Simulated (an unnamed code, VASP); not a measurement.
Two plane-wave programs on Nb3Ag

POSCAR

```
Nb3Ag
1.0
    5.0050731000      0.0000000000      0.0000000000
    0.0000000000      5.0050731000      0.0000000000
    0.0000000000      0.0000000000      5.0050731000
Ag Nb
1 3
Direct
    0.0000000000      0.0000000000      0.0000000000
    0.5000000000      0.0000000000      0.5000000000
    0.0000000000      0.5000000000      0.5000000000
    0.5000000000      0.5000000000      0.0000000000
```

INCAR.step1

```
SYSTEM = Nb3Ag
  PREC = Accurate
  ENCUT = 600
  ISMEAR = -1
  SIGMA = 0.05
  LREAL = .FALSE.
  LASPH = .TRUE.
  NELM = 100
  GGA = PE
  ALGO = Normal
  EDIFF = 1E-4
  LWAVE = .TRUE.
  LCHARG = .FALSE.
```

Contents of INCAR.step2:

```
SYSTEM = Nb3Ag
  PREC = Accurate
  ENCUT = 600
  EDIFF = 1E-6
  ISMEAR = -1
  SIGMA = 0.05
  LREAL = .FALSE.
  LASPH = .TRUE.
  NELM = 100
  ALGO = Normal
  ISIF = 3
  LWAVE = .FALSE.
  LCHARG = .FALSE.
  METAGGA = R2SCAN
  LMIXTAU = .TRUE.
  IBRION = 2
  NSW = 60
  EDIFFG = -0.01
  ISTART = 1
```

The input KPOINTS:

```
Automatic mesh
0
G
  6 6 6
  0 0 0
```

Input for the unnamed code:

```yaml
crystal:
  lattice:
    - [5.0050731, 0.0, 0.0]
    - [0.0, 5.0050731, 0.0]
    - [0.0, 0.0, 5.0050731]
  atoms:
    - { symbol: Ag, position: [0.0, 0.0, 0.0] }
    - { symbol: Nb, position: [0.5, 0.0, 0.5] }
    - { symbol: Nb, position: [0.0, 0.5, 0.5] }
    - { symbol: Nb, position: [0.5, 0.5, 0.0] }
  symmetry: { tolerance: 0.0003 }
kpoints:
  mp_grid: { grid: [6, 6, 6], shift: [0, 0, 0] }
magnetization:
  spin_polarized: false
scf:
  occupations: { method: fermi_dirac, width: 0.05 }
  lower_state_search: "off"
hamiltonian:
  pseudopotentials: { kind: paw }
  xc: r2scan
basis:
  ecutwfc: 500
  fft_grid_basis: typed
relax:
  max_steps: 40
  cell: { p_target: 0.0 }
output:
  forces: true
  stress: true
  eigenvalues: true
  bader: true
  populations: true
  elf: true
  write_potential: true
  volumetric_format: npy
  dos:
    e_range: [-12, 8]
    de: 0.05
    projected: { site_lists: { Ag: [Ag], Nb: [Nb] } }
checkpoint:
  read: saved_state
```

The cell was built by a generator and needn't be a form met in nature.

Alike in both runs: task relaxation of cell and atoms; functional r2SCAN; k mesh 6 × 6 × 6; occupations fermi-dirac, width 0.05 eV; no spin polarisation.

|  | VASP | unnamed code |
| --- | --- | --- |
| version | VASP 6.6.1 | unnamed code |
| potentials or method | VASP PAW PBE potentials, release 64 (Ag, Nb_sv) | PAW plane waves |
| plane-wave cutoff (eV) | 600 | 500 |
| valence electrons in the cell | 50 | 58 |

```csv
,VASP,unnamed code,unnamed code less VASP
relaxed volume (Å³/atom),17.75,17.76,+0.009
relaxed cell length with the largest relative difference (Å),4.141,4.141,+0.0007
energy change over the relaxation (meV/atom),-1955,-1952,+2.6
```

The two sets of potentials don't hold the same shells in valence.

Caveats: the volume moved by over 15 % (VASP); the PAW data sets were made with another functional, which shifts forces and pressure a little (VASP).

Run times:

|  | unnamed code | VASP |
| --- | --- | --- |
| wall time | 58 s | not given |
| run on | 2 threads | 1 core |
| processor | Arm Neoverse V2 | AMD EPYC 9R45 (Zen 5) |
| launch command | `dft run input.yaml --threads 2 --pin off --max-ram 2560MiB --backend cpu --events-out ev --progress --plain --runs-dir out` | `mpirun -np 1 vasp_std > vasp.out` |

Each time is that of a single run on a shared host, so it is rough. The unnamed code's time covers its whole relaxation, of 8 steps. The unnamed code was a development build. These times show the scale of the cost.
